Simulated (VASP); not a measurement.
# TiTeS (P4/mmm) in VASP: single point with revPBE+U

Aim: the single point of TiTeS with revPBE+U.

Everything below comes from runs of VASP 6.6.1. Logs are shortened: lines on timing, memory, paths and dates and some standing lists are left out, and cuts for length are marked.

### Step 1. The cell of the first run

It takes space group P4/mmm (No. 123, tetragonal). Conventional cell: a = 3.395 Å, b = 3.395 Å, c = 5.709 Å, α = 90.00°, β = 90.00°, γ = 90.00°. Within 3.2 Å of Ti (site symmetry 4/mmm) lie 4 S at 2.40 Å and 2 Te at 2.85 Å. Te (site symmetry 4/mmm) has 2 Ti at 2.85 Å and 4 Te at 3.40 Å and 8 S at 3.73 Å within 3.8 Å. S (site symmetry 4/mmm) has 4 Ti at 2.40 Å within 3.2 Å.

### Step 2. Single point, revPBE+U

INCAR

```
SYSTEM = TiTeS
PREC = Accurate ; ENCUT = 500
EDIFF = 1E-6 ; ISMEAR = 0
SIGMA = 0.1 ; LREAL = .FALSE.
LASPH = .TRUE. ; NELM = 200
ALGO = Normal ; ISIF = 2
LWAVE = .FALSE. ; LCHARG = .FALSE.
LMAXMIX = 4 ; LDAU = .TRUE.
LDAUTYPE = 2 ; LDAUL = 2 -1 -1
LDAUU = 8 0 0 ; LDAUJ = 0 0 0
LDAUPRINT = 1 ; GGA = RE
NBANDS = 19 ; GGA_COMPAT = .FALSE.
```

KPOINTS

```
Automatic mesh
0
G
  14 14 8
  0 0 0
```

POSCAR

```
TiTeS
1.0
    3.3953461633      0.0000000000      0.0000000000
    0.0000000000      3.3953461633      0.0000000000
    0.0000000000      0.0000000000      5.7085020793
Ti Te S
1 1 1
Direct
    0.5000000000      0.5000000000      0.5000000000
    0.5000000000      0.5000000000      0.0000000000
    0.0000000000      0.0000000000      0.5000000000
```

Potentials or basis: VASP PAW PBE potentials, release 64 (Ti_sv, Te, S).

Launch:

```sh
> cat potpaw_PBE.64/Ti_sv/POTCAR potpaw_PBE.64/Te/POTCAR potpaw_PBE.64/S/POTCAR > POTCAR
> mpirun -np 1 vasp_std > vasp.out
```

OUTCAR:

```text
SYSTEM = TiTeS
   PREC = Accurate
   ENCUT = 500
   EDIFF = 1E-6
   ISMEAR = 0
   LREAL = .FALSE.
   LASPH = .TRUE.
   NELM = 200
   ISIF = 2
   GGA = RE

 ion  position               nearest neighbor table
   1  0.500  0.500  0.500-   3 2.40   3 2.40   3 2.40   3 2.40   2 2.85   2 2.85
   2  0.500  0.500  0.000-   1 2.85   1 2.85
   3  0.000  0.000  0.500-   1 2.40   1 2.40   1 2.40   1 2.40

  LATTYP: Found a simple tetragonal cell.
 ALAT       =     3.3953461633
 C/A-ratio  =     1.6812724844

  Lattice vectors:

 A1 = (   3.3953461633,   0.0000000000,   0.0000000000)
 A2 = (   0.0000000000,   3.3953461633,   0.0000000000)
 A3 = (   0.0000000000,   0.0000000000,   5.7085020793)

Analysis of symmetry for initial positions (statically):
=====================================================================
 Subroutine PRICEL returns:
 Original cell was already a primitive cell.

 Routine SETGRP: Setting up the symmetry group for a
 simple tetragonal supercell.

 Subroutine GETGRP returns: Found 16 space group operations
 (whereof 16 operations were pure point group operations)
 out of a pool of 16 trial point group operations.

The static configuration has the point symmetry D_4h.

Analysis of symmetry for dynamics (positions and initial velocities):
=====================================================================
 Subroutine PRICEL returns:
 Original cell was already a primitive cell.

 Routine SETGRP: Setting up the symmetry group for a
 simple tetragonal supercell.

 Subroutine GETGRP returns: Found 16 space group operations
 (whereof 16 operations were pure point group operations)
 out of a pool of 16 trial point group operations.

The dynamic configuration has the point symmetry D_4h.

 Subroutine INISYM returns: Found 16 space group operations
 (whereof 16 operations are pure point group operations),
 and found     1 'primitive' translations

----------------------------------------------------------------------------------------

                                     Primitive cell

  volume of cell :      65.8098

  direct lattice vectors                    reciprocal lattice vectors
     3.395346163  0.000000000  0.000000000     0.294520780  0.000000000  0.000000000
     0.000000000  3.395346163  0.000000000     0.000000000  0.294520780  0.000000000
     0.000000000  0.000000000  5.708502079     0.000000000  0.000000000  0.175177303

  length of vectors
     3.395346163  3.395346163  5.708502079     0.294520780  0.294520780  0.175177303

  position of ions in fractional coordinates (direct lattice)
     0.500000000  0.500000000  0.500000000
     0.500000000  0.500000000  0.000000000
     0.000000000  0.000000000  0.500000000

  ion indices of the primitive-cell ions
   primitive index   ion index
                 1           1
                 2           2
                 3           3

----------------------------------------------------------------------------------------

 KPOINTS: Automatic mesh

Automatic generation of k-mesh.
 Grid dimensions read from file:
 generate k-points for:   14   14    8

 Generating k-lattice:

  Cartesian coordinates                     Fractional coordinates (reciprocal lattice)
     0.021037199  0.000000000  0.000000000     0.071428571  0.000000000  0.000000000
     0.000000000  0.021037199  0.000000000     0.000000000  0.071428571  0.000000000
     0.000000000  0.000000000  0.021897163     0.000000000  0.000000000  0.125000000

  Length of vectors
     0.021037199  0.021037199  0.021897163

  Shift w.r.t. Gamma in fractional coordinates (k-lattice)
[... 39 lines left out ...]
   ions per type =               1   1   1
   NGX,Y,Z   is equivalent  to a cutoff of  13.71, 13.71, 12.23 a.u.
   NGXF,Y,Z  is equivalent  to a cutoff of  27.42, 27.42, 24.46 a.u.
 SYSTEM =  TiTeS
   PREC   = accura    normal or accurate (medium, high low for compatibility)
   ISTART =      0    job   : 0-new  1-cont  2-samecut
   ICHARG =      2    charge: 1-file 2-atom 10-const
   ISPIN  =      1    spin polarized calculation?
   LNONCOLLINEAR =      F non collinear calculations
   LSORBIT =      F    spin-orbit coupling
   LASPH  =      T    aspherical Exc in radial PAW
   ENCUT  =  500.0 eV  36.75 Ry    6.06 a.u.   6.19  6.19 10.41*2*pi/ulx,y,z
   NELM   =    200;   NELMIN=  2; NELMDL= -5     # of ELM steps
   EDIFF  = 0.1E-05   stopping-criterion for ELM
   LREAL  =      F    real-space projection
   EDIFFG = 0.1E-04   stopping-criterion for IOM
   NSW    =      0    number of steps for IOM
   IBRION =     -1    ionic relax: 0-MD 1-quasi-New 2-CG
   NFREE  =      0    steps in history (QN), initial steepest desc. (CG)
   ISIF   =      2    stress and relaxation
   ISYM   =      2    0-nonsym 1-usesym 2-fastsym
   POTIM  = 0.5000    time-step for ionic-motion
   TEBEG  =    0.0;   TEEND  =   0.0 temperature during run
   PSTRESS=    0.0 pullay stress
   NELECT =      24.0000    total number of electrons
   NUPDOWN=      -1.0000    fix difference up-down
   EMIN   =  10.00;   EMAX   =-10.00  energy-range for DOS
   EFERMI =   0.00;   METHOD = LEGACY
   ISMEAR =     0;   SIGMA  =   0.10  broadening in eV -4-tet -1-fermi 0-gaus
   EFERMI_NEDOS =   21; number of points for ismear=-14 and -15
   IALGO  =     38    algorithm
   IMIX   =      4    mixing-type and parameters
     AMIX     =   0.40;   BMIX     =  1.00
     AMIX_MAG =   1.60;   BMIX_MAG =  1.00
  volume/ion in A,a.u.               =      21.94       148.04
  Fermi-wavevector in a.u.,A,eV,Ry     =   1.169630  2.210280 18.613236  1.368034
  Thomas-Fermi vector in A             =   2.306100
   LORBIT       =      0    0 simple, 1 ext, 2 COOP (PROOUT), +10 PAW based schemes
 LDA+U is selected, type is set to LDAUTYPE =  2
   angular momentum for each species LDAUL =     2   -1   -1
   U (eV)           for each species LDAUU =   8.0  0.0  0.0
   J (eV)           for each species LDAUJ =   0.0  0.0  0.0
   GGA     = RE    functional components
   LHFCALC =     F    Hartree Fock is set to
   AEXX    =    0.0000 exact exchange contribution
   IVDW    =     0    specifies the selected vdW correction
   LEPSILON=     F    determine dielectric tensor
   LRPA    =     F    only Hartree local field effects (RPA)
 non-spin polarized calculation
 Gauss-broadening in eV      SIGMA  =   0.10
  energy-cutoff  :      500.00
  volume of cell :       65.81
 maximum number of plane-waves:      1712
 NGX is ok and might be reduce to    28
   NGX = 13   NGY = 13   NGZ = 21

atom =   1  type =  1  l = 2

 onsite density matrix

spin component  1

  0.1742  0.0000  0.0000 -0.0000 -0.0000
  0.0000  0.1221  0.0000 -0.0000 -0.0000
  0.0000  0.0000  0.1717  0.0000  0.0000
 -0.0000 -0.0000  0.0000  0.1221  0.0000
 -0.0000 -0.0000  0.0000  0.0000  0.2212

spin component  2

  0.1742  0.0000  0.0000 -0.0000 -0.0000
  0.0000  0.1221  0.0000 -0.0000 -0.0000
  0.0000  0.0000  0.1717  0.0000  0.0000
 -0.0000 -0.0000  0.0000  0.1221  0.0000
 -0.0000 -0.0000  0.0000  0.0000  0.2212

 occupancies and eigenvectors

  o =  0.1221  v =  0.0000  0.0085  0.0000  1.0000  0.0000  0.0000  0.0000  0.0000  0.0000  0.0000      0.0000  0.0000  0.0000  0.0000  0.0000  0.0000  0.0000  0.0000  0.0000  0.0000
  o =  0.1221  v =  0.0000  0.0000  0.0000  0.0000  0.0000  0.0000  0.0085  0.0000  1.0000  0.0000      0.0000  0.0000  0.0000  0.0000  0.0000  0.0000  0.0000  0.0000  0.0000  0.0000
  o =  0.1221  v =  0.0000  1.0000 -0.0000 -0.0085  0.0000  0.0000  0.0000  0.0000  0.0000  0.0000      0.0000  0.0000  0.0000  0.0000  0.0000  0.0000  0.0000  0.0000  0.0000  0.0000
  o =  0.1221  v =  0.0000  0.0000  0.0000  0.0000  0.0000  0.0000  1.0000 -0.0000 -0.0085  0.0000      0.0000  0.0000  0.0000  0.0000  0.0000  0.0000  0.0000  0.0000  0.0000  0.0000
  o =  0.1717  v =  0.0000  0.0000  0.0000  0.0000  0.0000  0.0000 -0.0000 -1.0000  0.0000  0.0000      0.0000  0.0000  0.0000  0.0000  0.0000  0.0000  0.0000  0.0000  0.0000  0.0000
  o =  0.1717  v =  0.0000 -0.0000 -1.0000  0.0000  0.0000  0.0000  0.0000  0.0000  0.0000  0.0000      0.0000  0.0000  0.0000  0.0000  0.0000  0.0000  0.0000  0.0000  0.0000  0.0000
  o =  0.1742  v =  1.0000  0.0000  0.0000  0.0000  0.0000  0.0000  0.0000  0.0000  0.0000  0.0000      0.0000  0.0000  0.0000  0.0000  0.0000  0.0000  0.0000  0.0000  0.0000  0.0000
  o =  0.1742  v =  0.0000  0.0000  0.0000  0.0000  0.0000  1.0000  0.0000  0.0000  0.0000  0.0000      0.0000  0.0000  0.0000  0.0000  0.0000  0.0000  0.0000  0.0000  0.0000  0.0000
  o =  0.2212  v =  0.0000  0.0000  0.0000  0.0000  0.0000  0.0000 -0.0000  0.0000  0.0000  1.0000      0.0000  0.0000  0.0000  0.0000  0.0000  0.0000  0.0000  0.0000  0.0000  0.0000
  o =  0.2212  v =  0.0000 -0.0000  0.0000  0.0000  1.0000  0.0000  0.0000  0.0000  0.0000  0.0000      0.0000  0.0000  0.0000  0.0000  0.0000  0.0000  0.0000  0.0000  0.0000  0.0000

 number of electron      24.0000007 magnetization

 Free energy of the ion-electron system (eV)
  ---------------------------------------------------
  ext. energy  EPLUGINS =         0.00000000
  ---------------------------------------------------
  free energy    TOTEN  =       -10.74718586 eV

  energy without entropy =      -10.73771636  energy(sigma->0) =      -10.74245111

 E-fermi :   7.9336     XC(G=0): -10.1883

 val. band max:        7.9275274495   @ k =   0.2857   0.1429   0.0000
 cond. band min:       7.9381779302   @ k =   0.0000   0.0000   0.3750
 fundamental gap:      0.0106504807
 Fermi energy:         7.9336198155

 k-point     1 :       0.0000    0.0000    0.0000
  band No.  band energies     occupation
      1     -52.6653      2.00000
      2     -28.8647      2.00000
      3     -28.7115      2.00000
      4     -28.7115      2.00000
      5      -7.2022      2.00000
      6      -4.1221      2.00000
[... 505 lines left out ...]
      6      -3.0860      2.00000
[... 11 lines left out ...]
     18      13.9890      0.00000
     19      14.7664      0.00000

 [... further k-points ...]

------------------------ aborting loop because EDIFF is reached ----------------------------------------

  FORCE on cell =-STRESS in cart. coord.  units (eV):
  Direction    XX          YY          ZZ          XY          YZ          ZX
  --------------------------------------------------------------------------------------
  -------------------------------------------------------------------------------------
  Total        3.6238018      3.6238018      1.6281244      0.0000000      0.0000000     -0.0000000
  in kB       88.2235931     88.2235931     39.6376502      0.0000000      0.0000000     -0.0000000
  external PRESSURE =      72.0282788 kB  Pullay stress =       0.0000000 kB

 VOLUME and BASIS-vectors are now :
 -----------------------------------------------------------------------------
  energy-cutoff  :      500.00
  volume of cell :       65.81
      direct lattice vectors                 reciprocal lattice vectors
     3.395346163  0.000000000  0.000000000     0.294520780  0.000000000  0.000000000
     0.000000000  3.395346163  0.000000000     0.000000000  0.294520780  0.000000000
     0.000000000  0.000000000  5.708502079     0.000000000  0.000000000  0.175177303

 POSITION                                       TOTAL-FORCE (eV/Angst)
 -----------------------------------------------------------------------------------
      1.69767      1.69767      2.85425         0.000000      0.000000      0.000000
      1.69767      1.69767      0.00000         0.000000      0.000000      0.000000
      0.00000      0.00000      2.85425         0.000000      0.000000      0.000000
 -----------------------------------------------------------------------------------
    total drift:                                0.000000      0.000000      0.000000

  FREE ENERGIE OF THE ION-ELECTRON SYSTEM (eV)
  ---------------------------------------------------
  free  energy   TOTEN  =       -10.7471858560 eV

  energy  without entropy=      -10.7377163577  energy(sigma->0) =      -10.74245111
```

Run time: 4.5 min. Hardware: 1 thread of Oxide Virtual Turin-like, shared host; peak memory 0.32 GiB.

What came out:

| Property | Result |
| --- | --- |
| Free energy | -10.7472 eV |
| Pressure | 7.2 GPa |
| Band gap on the k mesh | zero (bands 12 and 13 overlap by 1.63 eV) |

Stress tensor (GPa, compression positive):
```
8.82 0.00 0.00
0.00 8.82 0.00
0.00 0.00 3.96
```

Eigenvalues of the final occupation matrices:
```tsv
site	spin	trace	eigenvalues
site 1 d	1	0.81	0.12 0.12 0.17 0.17 0.22
site 1 d	2	0.81	0.12 0.12 0.17 0.17 0.22
```

Caveat: the cell stands under pressure; the PAW data sets were made with another functional, which shifts forces and pressure a little; spin-orbit coupling is left out, which moves the levels of the heavy elements; U without spin polarisation on a metal has little footing.
